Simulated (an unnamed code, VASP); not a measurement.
# BN: VASP beside the unnamed code, part 2 of 2

Aim: how closely do two programs agree when they are given the same cell, functional and k mesh? The cell is taken from a series of runs on this material, whose earlier steps may have relaxed, scaled, displaced or heated it; both programs get it as it stands.

VASP 6.6.1 and the unnamed code.

So far: Set-up; VASP: zone-centre phonons, PBE with D3(BJ), pair 1.

## (3) the unnamed code: zone-centre phonons, PBE with D3(BJ), pair 1

Level of this step: the unnamed code beside VASP: Kohn-Sham DFT, plane waves, PBE with D3(BJ) (unnamed code).

The unnamed code runs on its PAW soft_1 files.

The same cell, functional and mesh now go to the unnamed code, which takes its cutoff from its data sets.

Contents of input.yaml:

```yaml
crystal:
  lattice:
    - [2.5071099027, 0.0, 0.0]
    - [-1.2535549514, 2.1712208658, 0.0]
    - [0.0, 0.0, 30.46003552]
  atoms:
    - { symbol: B, position: [0.3333333333, 0.6666666667, 0.2622457217] }
    - { symbol: "N", position: [0.6666666667, 0.3333333333, 0.2621955122] }
    - { symbol: B, position: [0.6666666667, 0.3333333333, 0.372356296] }
    - { symbol: "N", position: [0.3333333333, 0.6666666667, 0.3724065055] }
  periodic: [true, true, false]
kpoints:
  mp_grid: { grid: [12, 12, 1] }
hamiltonian:
  xc: pbe
  dispersion: d3bj
  pseudopotentials: { kind: paw, paw: { folder: soft_1 } }
scf:
  occupations: { method: fixed }
output:
  eigenvalues: true
phonons:
  method: dfpt
```

Run with:

```sh
$ dft run input.yaml --threads 8 --pin off --max-ram 20480MiB --backend cpu --events-out ev --progress --plain --runs-dir out
```

Numbers of over 12 decimals in the logs are rounded to 6 here.

The program printed:

```text
Warning: crystal.symmetry: narrowed to the stabiliser of the run's FFT grids — unitary ops 12 → 6. A phonons.method: dfpt run fills in the rows of the dynamical matrix that it does not solve by its symmetry operations, which is exact only for operations that map its FFT grids onto themselves: filled in by any other, the frequencies could depend on the order in which like atoms are typed, or, by more than the grids' own error, on where the crystal sits among the grids' points. Excluded: 6 operations. The run can therefore solve more perturbations, solve them on more k-points, or both, and cost more. [rest of the remark cut]
Engine: dft, aarch64-unknown-linux-gnu
Pseudopotentials: kind: paw
Pseudopotential: B, paw, valence charge 3, recommended cutoff 420 eV (normal), soft_1/B.paw
Pseudopotential: N, paw, valence charge 5, recommended cutoff 420 eV (normal), soft_1/N.paw
Functional definition: PBE
  parameter kappa = 0.804
  parameter beta = 0.066725
  exchange = pbe_x(kappa = kappa, mu = beta*pi^2/3)
  correlation = pbe_c(beta = beta)
Crystal: 4 atoms, lattice volume = 165.809 Å³
Basis set: ecut = 420 eV, 3215 PW (Γ), exchange–correlation on 36×36×432 points (8 copies of the dense FFT grid, shifted against one another)
Bands: 12, of which v1, the nominal top of the filled ones, is band 8 counted from 1 (7 counted from 0)
Symmetry: 12 space group operations
k-points: 43 of 144 (irreducible under 2 space group operations, time reversal used)
Non-local potential: B, projectors of the file, l = 0: 2, l = 1: 2, l = 2: 1
Non-local potential: N, projectors of the file, l = 0: 2, l = 1: 2, l = 2: 1
PAW form: soft (Blöchl's): semilocal exchange-correlation on the pseudo side does not see the compensation charge
PAW one-centre angular grid: B, 110 points (default); XC on 64 Gauss nodes
PAW one-centre angular grid: N, 110 points (default); XC on 64 Gauss nodes
Initial density: superposition of atomic densities (neutral atoms: chi_scale 0, normalization atom)
Initial wavefunctions: pseudopotential atomic-orbital guess
Functional: x = pbe(κ = 0.804, μ = 0.219515), c = pbe(β = 0.066725)
SCF iter   1: F=—  HF=-1088.837950 eV  |F-HF|=—  |Δ(HF+E_count)|=         —  Δρ=7.77e-2  dr2=1.01e1  ethr=3.10e-3  ⟨swp⟩=6.7  Hψ=3795  notcnv=0  defer=82
preconditioner: auto → none  [insulator: Δε(μ)=6.380 eV  Ē_g=17.114 eV  n_scr=16 (ndim 8)  ℏωp=11.5 eV  f_vac=0.741  ε∞_Penn≈1.5]
SCF iter   2: F=—  HF=-1085.623857 eV  |F-HF|=—  |Δ(HF+E_count)|=    3.21e0  Δρ=3.69e-2  dr2=1.25e0  ethr=3.10e-3  ⟨swp⟩=4.6  Hψ=1902  notcnv=0  defer=82
SCF iter   3: F=—  HF=-1085.289873 eV  |F-HF|=—  |Δ(HF+E_count)|=   3.34e-1  Δρ=1.20e-2  dr2=1.33e-1  ethr=3.10e-3  ⟨swp⟩=2.4  Hψ=1201  notcnv=0  defer=80
SCF iter   4: F=—  HF=-1085.269407 eV  |F-HF|=—  |Δ(HF+E_count)|=   2.05e-2  Δρ=3.31e-3  dr2=7.56e-3  ethr=8.30e-4  ⟨swp⟩=3.3  Hψ=1183  notcnv=0  defer=86
SCF iter   5: F=—  HF=-1085.270461 eV  |F-HF|=—  |Δ(HF+E_count)|=   1.05e-3  Δρ=4.74e-4  dr2=1.08e-3  ethr=4.73e-5  ⟨swp⟩=3.8  Hψ=1149  notcnv=0  defer=86
SCF iter   6: F=—  HF=-1085.270202 eV  |F-HF|=—  |Δ(HF+E_count)|=   2.59e-4  Δρ=1.54e-4  dr2=2.93e-5  ethr=6.77e-6  ⟨swp⟩=3.5  Hψ=1009  notcnv=0  defer=86
SCF iter   7: F=—  HF=-1085.270199 eV  |F-HF|=—  |Δ(HF+E_count)|=   2.90e-6  Δρ=3.30e-5  dr2=7.64e-7  ethr=1.83e-7  ⟨swp⟩=3.2  Hψ=1105  notcnv=0  defer=86
SCF iter   8: F=—  HF=-1085.270214 eV  |F-HF|=—  |Δ(HF+E_count)|=   1.47e-5  Δρ=2.72e-6  dr2=6.32e-9  ethr=4.78e-9  ⟨swp⟩=2.9  Hψ=1097  notcnv=0  defer=85
SCF iter   9: F=—  HF=-1085.270214 eV  |F-HF|=—  |Δ(HF+E_count)|=   4.97e-9  Δρ=6.54e-7  dr2=6.44e-10  ethr=3.95e-11  ⟨swp⟩=3.1  Hψ=1038  notcnv=0  defer=85
SCF iter  10: F=-1085.270214 eV  HF=-1085.270214 eV  |F-HF|=6.37e-12  |Δ(HF+E_count)|=  1.48e-10  Δρ=1.29e-7  dr2=2.29e-11  ethr=1.00e-12  ⟨swp⟩=17.2  Hψ=6066  notcnv=0
SCF 1 converged in 10 iterations: F = -1085.270214 eV  dr2 = 2.29e-11
  greatest PAW one-centre occupation: 0.799 electrons in one spin orbital (limit 2), on the N atom at site 3 (counted from 0), in its partial waves of l = 0
DFPT response loops at Γ: preconditioner auto → none (the input reference at scf.mixing.eps_inf says where Resta's filter doesn't serve); β = 0.50; Broyden in place of MSR1
SCF converged after 10 iterations
Free energy (F): -1085.270214 eV
Harris-Foulkes:  -1085.270214 eV  (|F-HF|=6.37e-12)
Internal energy: -1085.270214 eV  (E = F + TS)
E sigma→0 (E₀):  -1085.270214 eV
Fermi energy:    -5.863408 eV
--- Per-component energies (eV) ---
  E_band       = -207.392292
  E_kinetic    = 362.359105
  E_local      = -24574.245040  (includes V_loc(G=0)·N_el)
  E_nonlocal   = 86.148232
  E_hartree    = 12096.269735
  E_xc         = -183.819010
  E_vxc        = -226.683699  (∫ρ·V_xc dr)
  E_paw        = -414.016309  (= ΣΔE_a)
  E_vpaw       = -47.512087  (= ΣTr[D̂ρ^β])
  E_aug_tail   = 0.001863  (compensation charges beyond the density's cutoff)
  E_ewald      = 11542.452640
  E_disp       = -0.421429  (pairwise vdW)
  E_smearing   = -0.000000  (= −TS)
  E_closure    = -0.000000  (closes the sum)
  Σ components = -1085.270214   (vs F -1085.270214, Δ=0.00e0)
--- Band table (eV; the first three rows and the last of 43) ---
  k-point 0: bands = [... 4 lower, -7.1829, -7.1829, -7.1665, -7.1665, -1.0363 (-1.0364°), -0.5548 (-0.5568°), 0.3899, 0.5750]
  k-point 1: bands = [... 4 lower, -7.7399, -7.7260, -7.4415, -7.4230, -0.8040 (-0.8042°), -0.3396 (-0.3415°), 0.6136, 0.7943]
  k-point 2: bands = [... 4 lower, -9.1444, -9.1308, -8.0711, -8.0487, -0.1442 (-0.1444°), 0.2892 (0.2877°), 1.2709, 1.4452]
  k-point 42: bands = [... 4 lower, -11.7157, -11.6917, -7.2713, -6.6526, -0.2381, 0.0311, 4.6155, 5.2291]
  ° read free of the cell's end (the report's vacuum.weakly_bound_levels)
--- Phonons (Γ-DFPT): 8 representative perturbations + reference, on 43 of 144 k-points (Σ response iterations 41) ---
  ASR residual: 2.159e-4 → 0.000e0 eV/Å²; symmetrization residual: 6.626e-6 eV/Å²
  The last average, over the group as it would stand without the narrowing to the FFT grids, took up to 4.259e-6 eV/Å² of the zone centre's force constants
  pairwise dispersion correction: d3bj (s6 = 1.0, s8 = 0.7875, a1 = 0.4289, a2_bohr = 4.4407), with the weights of each atom's references fixed at the reference crystal's, and the forces and stress that the weights' published response gives there kept as a pressure on the atom's counted neighbours (hamiltonian.dispersion)
  ASR residual per site (eV/Å²): 8.88e-5 2.16e-4 8.87e-5 2.16e-4
  Γ frequencies (cm⁻¹): 0.00 0.00 0.00 29.92 29.92 76.54 798.65 802.37 1352.01 1352.01 1352.07 1352.07
  non-analytic LO–TO correction: not included (Born effective charges unavailable; polar crystals: no LO–TO splitting at Γ)
```

Run time: 12 s. Hardware: 8 threads of Arm Neoverse V1, shared host; peak memory 0.73 GiB.

## (4) Side by side

Known differences besides the potentials themselves: fixed occupations in the unnamed code, narrow Gaussian smearing in VASP; the unnamed code cuts the interaction across the vacuum, VASP repeats the sheet without a dipole correction; the cutoff is 420 eV in the unnamed code and 600 eV in VASP; the unnamed code takes the dispersion share of the force constants at frozen C6 weights, VASP differentiates the full forces; VASP uses finite displacements, the unnamed code perturbation theory. Total energies have different zeros and are not compared.

Compared:

```
                  quantity  unnamed   VASP  difference
optical mode 1 to 2 (cm⁻¹)    29.9    28.6        +1.3
     optical mode 3 (cm⁻¹)    76.5    76.3     +0.31 %
     optical mode 4 (cm⁻¹)   798.6   798.4     +0.03 %
     optical mode 5 (cm⁻¹)   802.4   799.4     +0.37 %
optical mode 6 to 9 (cm⁻¹)  1352.0  1351.7     +0.02 %
```

Modes are paired by rising frequency, not by their patterns, so a pair may set unlike modes beside each other; they are those without the splitting of longitudinal modes. Where the cell holds vacuum, a pressure given here is an average over it and none of the material.

## (5) VASP: zone-centre phonons, PBE with D3(BJ), pair 2

Second derivatives magnify differences that forces hide, and they need a tight electronic threshold. This pair takes another cell of the material, with 8 atoms against 4 for the pair before.

Contents of INCAR:

```
SYSTEM = BN
PREC = Accurate
ENCUT = 600
EDIFF = 1E-08
NELM = 120
ISMEAR = 0
SIGMA = 0.01
LREAL = .FALSE.
ALGO = Normal
GGA = PE
IVDW = 12
NBANDS = 24
LORBIT = 11
LWAVE = .FALSE.
LCHARG = .FALSE.
ISIF = 2
IBRION = 6
NFREE = 2
POTIM = 0.015
NSW = 1
LASPH = .TRUE.
GGA_COMPAT = .FALSE.
EFERMI = MIDGAP
NELMDL = -8
KPAR = 2
```

Contents of POSCAR:

```
BN
1.0
    2.5064753572      0.0000000000      0.0000000000
   -1.2532376786      2.1706713333      0.0000000000
    0.0000000000      0.0000000000     43.7799684400
B N
4 4
Direct
    0.3333333334      0.6666666668      0.1828239334
    0.6666666668      0.3333333334      0.2589521259
    0.3333333334      0.6666666668      0.3346983706
    0.6666666668      0.3333333334      0.4108265631
    0.6666666668      0.3333333334      0.1827866541
    0.3333333334      0.6666666668      0.2589500188
    0.6666666668      0.3333333334      0.3347004777
    0.3333333334      0.6666666668      0.4108638424
```

Contents of KPOINTS:

```
Automatic mesh
0
Gamma
12 12 1
0 0 0
```

Potentials, in the order of the species: B and N (PBE family, release 64).

Run with:

```sh
$ mpirun -np 2 vasp_std
```

The program printed:

```text
[banner, memory and clock lines left out]
running    2 mpi-ranks, on    1 nodes
[...]
LDA part: xc-table for (Slater+PW92), standard interpolation
 POSCAR, INCAR and KPOINTS ok, starting setup
[...]
entering main loop
       N       E                     dE             d eps       ncg     rms          rms(c)
DAV:   1     0.298459926900E+03    0.29846E+03   -0.13944E+04   936   0.117E+03
DAV:   2    -0.359841615455E+02   -0.33444E+03   -0.30537E+03  1352   0.267E+02
DAV:   3    -0.763832374975E+02   -0.40399E+02   -0.40058E+02  1192   0.108E+02
DAV:   4    -0.775631232235E+02   -0.11799E+01   -0.11772E+01  1208   0.226E+01
[...]
DAV:  29    -0.703469376534E+02   -0.31486E-07   -0.45498E-12   784   0.555E-05    0.167E-05
DAV:  30    -0.703469376678E+02   -0.14416E-07    0.44945E-11   776   0.457E-05    0.817E-06
DAV:  31    -0.703469376710E+02   -0.31218E-08    0.63418E-11   776   0.295E-05
   1 F= -.71329523E+02 E0= -.71329523E+02  d E =0.000000E+00
[... from here on, the cycles between the ionic steps are left out ...]
   2 F= -.71324903E+02 E0= -.71324903E+02  d E =0.000000E+00
  12 F= -.71327888E+02 E0= -.71327888E+02  d E =0.000000E+00
  13 F= -.71327902E+02 E0= -.71327902E+02  d E =0.000000E+00
  14 F= -.71324899E+02 E0= -.71324899E+02  d E =0.000000E+00
  15 F= -.71324901E+02 E0= -.71324901E+02  d E =0.000000E+00
  16 F= -.71327881E+02 E0= -.71327881E+02  d E =0.000000E+00
  17 F= -.71327885E+02 E0= -.71327885E+02  d E =0.000000E+00
 Finite differences progress:
  Degree of freedom:   8/  8
  Displacement:        2/  2
  Total:              16/ 16
```

Hardware: 2 MPI ranks of Intel Xeon 6975P-C (Granite Rapids), shared host.

Parts of OUTCAR (step 5):

```text
 Edisp (eV)   -0.98263

  FREE ENERGIE OF THE ION-ELECTRON SYSTEM (eV)
  ---------------------------------------------------
  free  energy   TOTEN  =       -71.3278853399 eV

  energy  without entropy=      -71.3278853399  energy(sigma->0) =      -71.32788534

[... 2 further parts left out ...]
[key lines of the parts left out:]
E-fermi :  -1.2142
```

Levels, forces or a CONTCAR printed for this step are those of its last displaced cell, not of the structure at rest.

## (6) the unnamed code: zone-centre phonons, PBE with D3(BJ), pair 2

The same cell, functional and mesh now go to the unnamed code, which takes its cutoff from its data sets.

The cell is taken from a series of runs on this material, whose earlier steps may have relaxed, scaled, displaced or heated it; both programs get it as it stands.

input.yaml, the sections that differ from step 3:

```yaml
crystal:
  lattice:
    - [2.5064753572, 0.0, 0.0]
    - [-1.2532376786, 2.1706713333, 0.0]
    - [0.0, 0.0, 43.77996844]
  atoms:
    - { symbol: B, position: [0.3333333333, 0.6666666667, 0.1828239334] }
    - { symbol: "N", position: [0.6666666667, 0.3333333333, 0.1827866541] }
    - { symbol: B, position: [0.6666666667, 0.3333333333, 0.2589521259] }
    - { symbol: "N", position: [0.3333333333, 0.6666666667, 0.2589500188] }
    - { symbol: B, position: [0.3333333333, 0.6666666667, 0.3346983706] }
    - { symbol: "N", position: [0.6666666667, 0.3333333333, 0.3347004777] }
    - { symbol: B, position: [0.6666666667, 0.3333333333, 0.4108265631] }
    - { symbol: "N", position: [0.3333333333, 0.6666666667, 0.4108638424] }
  periodic: [true, true, false]
# kpoints, hamiltonian, scf, output, phonons: as in step 3
```

Run with:

```sh
$ dft run input.yaml --threads 8 --pin off --max-ram 20480MiB --backend cpu --events-out ev --progress --plain --runs-dir out
```

The program printed:

```text
[...]
Crystal: 8 atoms, lattice volume = 238.195 Å³
Basis set: ecut = 420 eV, 4653 PW (Γ), exchange–correlation on 36×36×600 points (8 copies of the dense FFT grid, shifted against one another)
Bands: 24, of which v1, the nominal top of the filled ones, is band 16 counted from 1 (15 counted from 0)
Symmetry: 12 space group operations
[...]
° read free of the cell's end (the report's vacuum.weakly_bound_levels)
[...]
ASR residual: 4.961e-5 → 0.000e0 eV/Å²; symmetrization residual: 4.114e-6 eV/Å²
[...]
ASR residual per site (eV/Å²): 2.51e-5 4.55e-5 4.96e-5 2.06e-5 3.38e-5 3.29e-5 2.25e-5 4.58e-5
  Γ frequencies (cm⁻¹): 0.00 0.00 0.00 17.11 17.11 31.14 31.14 41.45 41.45 42.98 79.30 106.12 796.73 799.00 801.41 803.22 1353.01 1353.01 1353.03 1353.03 1353.45 1353.45 1353.46 1353.46
[...]
[key lines of the parts left out:]
SCF converged after 11 iterations
Free energy (F): -2170.652786 eV
Fermi energy:    -5.859729 eV
```

Elapsed: 62 s, on 8 threads of Arm Neoverse V1, shared host; peak memory 1.3 GiB.

## (7) Side by side

Both answers:

```
                    quantity  unnamed   VASP  difference
  optical mode 1 to 2 (cm⁻¹)    17.1    14.5        +2.6
  optical mode 3 to 4 (cm⁻¹)    31.1    29.9        +1.2
  optical mode 5 to 6 (cm⁻¹)    41.5    40.6        +0.9
       optical mode 7 (cm⁻¹)    43.0    43.8        -0.8
       optical mode 8 (cm⁻¹)    79.3    79.8     -0.60 %
       optical mode 9 (cm⁻¹)   106.1   106.4     -0.27 %
      optical mode 10 (cm⁻¹)   796.7   796.3     +0.05 %
      optical mode 11 (cm⁻¹)   799.0   797.5     +0.19 %
      optical mode 12 (cm⁻¹)   801.4   799.9     +0.18 %
      optical mode 13 (cm⁻¹)   803.2   802.2     +0.13 %
optical mode 14 to 17 (cm⁻¹)  1353.0  1352.7     +0.02 %
optical mode 18 to 21 (cm⁻¹)  1353.5  1353.2     +0.02 %
```

Modes are paired by rising frequency, not by their patterns, so a pair may set unlike modes beside each other; they are those without the splitting of longitudinal modes. Where the cell holds vacuum, a pressure given here is an average over it and none of the material.

## (8) Results

| Property | Result |
| --- | --- |
| r.m.s. difference of the optical zone-centre modes, each program's sorted by frequency (zone-centre phonons, PBE with D3(BJ), pair 1) | 1.2 cm⁻¹ |
| r.m.s. difference of the optical zone-centre modes, each program's sorted by frequency (zone-centre phonons, PBE with D3(BJ), pair 2) | 1.1 cm⁻¹ |
| difference in optical mode 8 (zone-centre phonons, PBE with D3(BJ), pair 2) | -0.6 % |

In words: The r.m.s. difference of the optical zone-centre modes, each program's sorted by frequency is 1.2 cm⁻¹ (zone-centre phonons, PBE with D3(BJ), pair 1). Among the rows given in per cent, the largest difference of the zone-centre phonons, PBE with D3(BJ), pair 2 pair is in optical mode 8, -0.6 %. How closely two codes agree says nothing of how well the functional describes the real material.

[Lines on the potential files, build, host, timing and source positions are cut from VASP's logs without a mark.]

[Logs are printed without paths, hosts, clocks, repeated set-up lines and the standing remarks that a program may print on its own settings, such as how far it seeks lower states.]

[Hosts, paths, dates, database ids (printed as entryN), source tags and the programs' standing remarks are cut or masked in the printed files.]

[VASP runs that did not converge can be left out without a line of their own.]
